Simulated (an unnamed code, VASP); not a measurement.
**Cross-check of Si5H (H-terminated Si(111)) between VASP and the unnamed code**

One calculation is typed for both programs; each brings its own data sets and cutoff. How far apart do they land? The structure shown is the end of the VASP relaxation below.

Calculated with the unnamed code; plane waves, with VASP 6.6.1 beside it; single point at PBE and band structure at PBE.

## (1) Starting point

The cell holds 12 atoms: 10 Si and 2 H. Cell: a = 3.867 Å, b = 3.867 Å, c = 32.359 Å, α = 90.0°, β = 90.0°, γ = 60.0°. It derives from Si. As first built, before any earlier steps moved the atoms: 10 layers of Si at this functional's lattice, H on top and H below. Vacuum lies along c.

Structure file:

```
Si H
1.0
     3.86695    0.00000    0.00000
     1.93347    3.34887    0.00000
     0.00000    0.00000   32.35873
Si H
10 2
Direct
  0.33333 0.33333 0.29333
  0.66667 0.66667 0.31695
  0.66667 0.66667 0.39014
  0.00000 0.00000 0.41462
  0.00000 0.00000 0.48780
  0.33333 0.33333 0.51220
  0.33333 0.33333 0.58538
  0.66667 0.66667 0.60986
  0.66667 0.66667 0.68305
  0.00000 0.00000 0.70667
  0.33333 0.33333 0.24675
  0.00000 0.00000 0.75325
```

## (2) VASP: relaxation, PBE

This run makes the geometry at which the two programs are then compared.

Lines of VASP's logs that name or quote its potential files are left out.

INCAR

```
SYSTEM = Si5H
PREC = Normal
ENCUT = 320
EDIFF = 1E-05
NELM = 120
ISMEAR = 0
SIGMA = 0.03
LREAL = .FALSE.
ALGO = Fast
GGA = PE
NBANDS = 33
LORBIT = 11
LWAVE = .FALSE.
LCHARG = .FALSE.
KPAR = 4
IBRION = 2
NSW = 60
ISIF = 2
EDIFFG = -0.03
POTIM = 0.4
MAXMIX = 40
IDIPOL = 3
LDIPOL = .TRUE.
DIPOL = 0.5 0.5 0.5
```

POSCAR

```
Si5H
1.0
    3.8669468306      0.0000000000      0.0000000000
    1.9334734153      3.3488741904      0.0000000000
    0.0000000000      0.0000000000     32.3587326797
Si H
10 2
Direct
    0.3333333300      0.3333333300      0.2926567000
    0.6666666700      0.6666666700      0.3170500300
    0.6666666700      0.6666666700      0.3902300200
    0.0000000000      0.0000000000      0.4146233500
    0.0000000000      0.0000000000      0.4878033400
    0.3333333300      0.3333333300      0.5121966600
    0.3333333300      0.3333333300      0.5853766500
    0.6666666700      0.6666666700      0.6097699800
    0.6666666700      0.6666666700      0.6829499700
    0.0000000000      0.0000000000      0.7073433000
    0.3333333300      0.3333333300      0.2472284700
    0.0000000000      0.0000000000      0.7527715300
```

KPOINTS

```
Automatic mesh
0
Gamma
9 9 1
0 0 0
```

The projector-augmented-wave data sets are Si and H (PBE family, release 64).

Started as:

```sh
mpirun -np 4 vasp_std
```

Numbers of over 12 decimals in the logs are rounded to 6 here.

Log:

```text
[banner, memory and clock lines left out]
running    4 mpi-ranks, on    1 nodes
 distrk:  each k-point on    1 cores,    4 groups
 distr:  one band on    1 cores,    1 groups

 POSCAR found type information on POSCAR SiH
 POSCAR found :  2 types and      12 ions
 LDA part: xc-table for (Slater+PW92), standard interpolation
 POSCAR, INCAR and KPOINTS ok, starting setup
 FFT: planning ... GRIDC
 FFT: planning ... GRID_SOFT
 FFT: planning ... GRID
 WAVECAR not read
 entering main loop
       N       E                     dE             d eps       ncg     rms          rms(c)
DAV:   1     0.124407742441E+03    0.12441E+03   -0.11124E+04   792   0.656E+02
DAV:   2    -0.499065046021E+02   -0.17431E+03   -0.16731E+03  1067   0.146E+02
DAV:   3    -0.618582267066E+02   -0.11952E+02   -0.11771E+02   957   0.386E+01
DAV:   4    -0.622742063179E+02   -0.41598E+00   -0.41498E+00  1239   0.856E+00
DAV:   5    -0.622832211409E+02   -0.90148E-02   -0.90119E-02  1136   0.121E+00    0.120E+01
RMM:   6    -0.612659095351E+02    0.10173E+01   -0.48790E-01   792   0.229E+00    0.715E+00
RMM:   7    -0.607827493328E+02    0.48316E+00   -0.13363E+00   825   0.395E+00    0.669E-01
RMM:   8    -0.607755161005E+02    0.72332E-02   -0.11094E-01   808   0.131E+00    0.256E-01
RMM:   9    -0.607752744219E+02    0.24168E-03   -0.25488E-02   853   0.625E-01    0.229E-01
RMM:  10    -0.607748886242E+02    0.38580E-03   -0.63064E-03   861   0.317E-01    0.172E-01
RMM:  11    -0.607744683796E+02    0.42024E-03   -0.29710E-03   808   0.194E-01    0.923E-02
RMM:  12    -0.607743076228E+02    0.16076E-03   -0.14431E-03   840   0.127E-01    0.372E-02
RMM:  13    -0.607746798013E+02   -0.37218E-03   -0.31789E-04   846   0.682E-02    0.306E-02
RMM:  14    -0.607753648292E+02   -0.68503E-03   -0.29035E-04   761   0.540E-02    0.158E-02
RMM:  15    -0.607757022473E+02   -0.33742E-03   -0.10057E-04   705   0.312E-02    0.152E-02
RMM:  16    -0.607758756507E+02   -0.17340E-03   -0.24980E-05   608   0.184E-02    0.135E-02
RMM:  17    -0.607759500607E+02   -0.74410E-04   -0.83504E-06   552   0.112E-02    0.610E-03
RMM:  18    -0.607759909899E+02   -0.40929E-04   -0.45463E-06   528   0.784E-03    0.326E-03
RMM:  19    -0.607759957073E+02   -0.47173E-05   -0.82618E-07   440   0.458E-03
   1 F= -.60775996E+02 E0= -.60775996E+02  d E =-.607760E+02
[...]
2 F= -.60796362E+02 E0= -.60796362E+02  d E =-.203662E-01
[...]
3 F= -.60802091E+02 E0= -.60802091E+02  d E =-.260951E-01
[...]
4 F= -.60802082E+02 E0= -.60802082E+02  d E =-.260866E-01
 curvature:  -0.37 expect dE=-0.947E-04 dE for cont linesearch -0.101E-04
 ZBRENT: accuracy reached
 trial: gam= 0.02160 g(F)=  0.253E-03 g(S)=  0.000E+00 ort =-0.146E-02 (trialstep = 0.937E+00)
 search vector abs. value=  0.226E-03
 bond charge predicted
       N       E                     dE             d eps       ncg     rms          rms(c)
DAV:   1    -0.608022198568E+02   -0.13804E-03   -0.19987E-03   906   0.174E-01    0.216E-02
RMM:   2    -0.608022028724E+02    0.16984E-04   -0.13072E-04   811   0.528E-02    0.413E-02
RMM:   3    -0.608022374927E+02   -0.34620E-04   -0.47413E-05   727   0.296E-02    0.421E-02
RMM:   4    -0.608022248436E+02    0.12649E-04   -0.92420E-06   507   0.145E-02    0.259E-02
RMM:   5    -0.608022300561E+02   -0.52124E-05   -0.16658E-05   522   0.134E-02
   5 F= -.60802230E+02 E0= -.60802230E+02  d E =-.147730E-03
 trial-energy change:   -0.000148  1 .order   -0.000146   -0.000207   -0.000085
 step:   1.5912(harm=  1.5912)  dis= 0.00266  next Energy=   -60.802258 (dE=-0.176E-03)
 reached required accuracy - stopping structural energy minimisation
```

From OUTCAR (step 2):

```text
ion  position               nearest neighbor table
   1  0.333  0.333  0.293-  11 1.47   2 2.37   2 2.37   2 2.37
   2  0.667  0.667  0.317-   1 2.37   1 2.37   1 2.37   3 2.37
   3  0.667  0.667  0.390-   4 2.37   4 2.37   4 2.37   2 2.37
   4  0.000  0.000  0.415-   3 2.37   3 2.37   3 2.37   5 2.37
   5  0.000  0.000  0.488-   6 2.37   6 2.37   6 2.37   4 2.37
   6  0.333  0.333  0.512-   5 2.37   5 2.37   5 2.37   7 2.37
   7  0.333  0.333  0.585-   8 2.37   8 2.37   8 2.37   6 2.37
   8  0.667  0.667  0.610-   7 2.37   7 2.37   7 2.37   9 2.37
   9  0.667  0.667  0.683-  10 2.37  10 2.37  10 2.37   8 2.37
  10  0.000  0.000  0.707-  12 1.47   9 2.37   9 2.37   9 2.37
  11  0.333  0.333  0.247-   1 1.47
  12  0.000  0.000  0.753-  10 1.47

  LATTYP: Found a hexagonal cell.
 ALAT       =     3.8669468306
 C/A-ratio  =     8.3680314463

 Subroutine GETGRP returns: Found 12 space group operations
 (whereof  6 operations were pure point group operations)

The static configuration has the point symmetry C_3v.
 The point group associated with its full space group is D_3d.

 Found     12 irreducible k-points:

   k-points           NKPTS =     12   k-points in BZ     NKDIM =     12   number of bands    NBANDS=     33

   dimension x,y,z NGX =    18 NGY =   18 NGZ =  144
   dimension x,y,z NGXF=    36 NGYF=   36 NGZF=  288

   ENCUT  =  320.0 eV  23.52 Ry    4.85 a.u.   5.64  5.64 47.20*2*pi/ulx,y,z

   NELECT =      42.0000    total number of electrons

 k-points in reciprocal lattice and weights: Automatic mesh
   0.00000000  0.00000000  0.00000000       0.012
   0.11111111 -0.00000000  0.00000000       0.074
   0.22222222 -0.00000000  0.00000000       0.074
   0.33333333 -0.00000000  0.00000000       0.074
   0.44444444 -0.00000000  0.00000000       0.074
   0.22222222  0.11111111  0.00000000       0.074
   0.33333333  0.11111111  0.00000000       0.148
   0.44444444  0.11111111  0.00000000       0.148
  -0.44444444  0.11111111  0.00000000       0.074
   0.44444444  0.22222222  0.00000000       0.074
  -0.44444444  0.22222222  0.00000000       0.148
  -0.33333333  0.33333333  0.00000000       0.025

 dipolmoment           0.000000      0.000000      0.000000 electrons x Angstroem

 average (electrostatic) potential at core
       1 -88.5880       2 -88.5795       3 -88.6636       4 -88.6610       5 -88.6644
       6 -88.6644       7 -88.6610       8 -88.6636       9 -88.5795      10 -88.5880
      11 -36.0475      12 -36.0475

 E-fermi :   0.4749

 k-point     1 :       0.0000    0.0000    0.0000
  band No.  band energies     occupation
    ...
     17      -0.2359      2.00000
     18       0.0842      2.00000
     19       0.0842      2.00000
     20       0.3439      2.00000
     21       0.3439      2.00000
     22       1.9631      0.00000
     23       2.1275      0.00000
     24       2.3842      0.00000
     25       2.7147      0.00000
     26       2.9601      0.00000
    ...

 k-point     2 :       0.1111   -0.0000    0.0000
  band No.  band energies     occupation
    ...
     17      -0.5507      2.00000
     18      -0.4783      2.00000
     19      -0.2767      2.00000
     20      -0.1147      2.00000
     21       0.1744      2.00000
     22       2.6213      0.00000
     23       2.6525      0.00000
     24       2.7427      0.00000
     25       2.9696      0.00000
     26       3.1981      0.00000
    ...

 k-point     3 :       0.2222   -0.0000    0.0000
  band No.  band energies     occupation
    ...
     17      -1.3216      2.00000
     18      -0.9705      2.00000
     19      -0.5623      2.00000
     20      -0.5606      2.00000
     21      -0.2358      2.00000
     22       1.9143      0.00000
     23       2.1762      0.00000
     24       2.4943      0.00000
     25       2.7665      0.00000
     26       3.0449      0.00000
    ...

  Total       -0.2298204     -0.2298204     -0.7310339     -0.0000000      0.0000000     -0.0000000
  in kB       -0.8786999     -0.8786999     -2.7950498     -0.0000000      0.0000000     -0.0000000
  external PRESSURE =      -1.5174832 kB  Pullay stress =       0.0000000 kB

  energy-cutoff  :      320.00
  volume of cell :      419.04
      direct lattice vectors                 reciprocal lattice vectors
     3.866946831  0.000000000  0.000000000     0.258601952 -0.149303907  0.000000000
     1.933473415  3.348874190  0.000000000     0.000000000  0.298607814  0.000000000
     0.000000000  0.000000000 32.358732680     0.000000000  0.000000000  0.030903559

 POSITION                                       TOTAL-FORCE (eV/Angst)
 -----------------------------------------------------------------------------------
      1.93347      1.11629      9.49183        -0.000000      0.000000      0.000061
      3.86695      2.23258     10.25621         0.000000      0.000000      0.007316
      3.86695      2.23258     12.62458        -0.000000      0.000000     -0.013798
      0.00000      0.00000     13.41655         0.000000     -0.000000     -0.011407
      0.00000      0.00000     15.78449         0.000000      0.000000     -0.002173
      1.93347      1.11629     16.57425        -0.000000     -0.000000      0.002173
      1.93347      1.11629     18.94218        -0.000000      0.000000      0.011407
      3.86695      2.23258     19.73416        -0.000000     -0.000000      0.013798
      3.86695      2.23258     22.10252         0.000000      0.000000     -0.007316
      0.00000      0.00000     22.86690         0.000000     -0.000000     -0.000061
      1.93347      1.11629      7.98457         0.000000     -0.000000      0.027296
      0.00000      0.00000     24.37416        -0.000000      0.000000     -0.027296
 -----------------------------------------------------------------------------------
    total drift:                                0.000000      0.000000      0.000005

  FREE ENERGIE OF THE ION-ELECTRON SYSTEM (eV)
  ---------------------------------------------------
  free  energy   TOTEN  =       -60.8022300561 eV

  energy  without entropy=      -60.8022300561  energy(sigma->0) =      -60.80223006

 reached required accuracy - stopping structural energy minimisation

 vacuum level on the upper side and lower side of the slab         4.953         4.953

 total charge
# of ion       s       p       d       tot
------------------------------------------
    1        0.742   0.960   0.000   1.702
    2        0.747   0.947   0.000   1.693
    3        0.749   0.932   0.000   1.681
    4        0.751   0.931   0.000   1.681
    5        0.751   0.931   0.000   1.682
    6        0.751   0.931   0.000   1.682
    7        0.751   0.931   0.000   1.681
    8        0.749   0.932   0.000   1.681
    9        0.747   0.947   0.000   1.693
   10        0.742   0.960   0.000   1.702
   11        0.560   0.012   0.000   0.572
   12        0.560   0.012   0.000   0.572
--------------------------------------------------
tot          8.599   9.424   0.000  18.024

[... 3 further parts left out ...]
```

CONTCAR:

```
Si5H
   1.00000000000000
     3.8669468305999999    0.0000000000000000    0.0000000000000000
     1.9334734152999999    3.3488741904000001    0.0000000000000000
     0.0000000000000000    0.0000000000000000   32.3587326796999974
  Si              H
    10     2
Direct
     0.3333333300000021    0.3333333300000021    0.2933312559597444
     0.6666666699999979    0.6666666699999979    0.3169535027432916
     0.6666666699999979    0.6666666699999979    0.3901443247691163
     0.0000000000000000    0.0000000000000000    0.4146191463163835
     0.0000000000000000    0.0000000000000000    0.4877967762055549
     0.3333333300000021    0.3333333300000021    0.5122032237944451
     0.3333333300000021    0.3333333300000021    0.5853808536836165
     0.6666666699999979    0.6666666699999979    0.6098556752308838
     0.6666666699999979    0.6666666699999979    0.6830464972567083
     0.0000000000000000    0.0000000000000000    0.7066687440402557
     0.3333333300000021    0.3333333300000021    0.2467517524526912
     0.0000000000000000    0.0000000000000000    0.7532482475473088
```

The gap is read on the k-mesh alone, so it is an upper bound where the band edges lie off the mesh. The run keeps the 12 symmetry operations of its start, so it cannot find a distortion of lower symmetry.

(Part 1 of 2 ends here.)

[Lines on the potential files, build, host, timing and source positions are cut from VASP's logs without a mark.]

[Logs are printed without paths, hosts, clocks, repeated set-up lines and the standing remarks that a program may print on its own settings, such as how far it seeks lower states.]

[Hosts, paths, dates, database ids (printed as entryN), source tags and the programs' standing remarks are cut or masked in the printed files.]
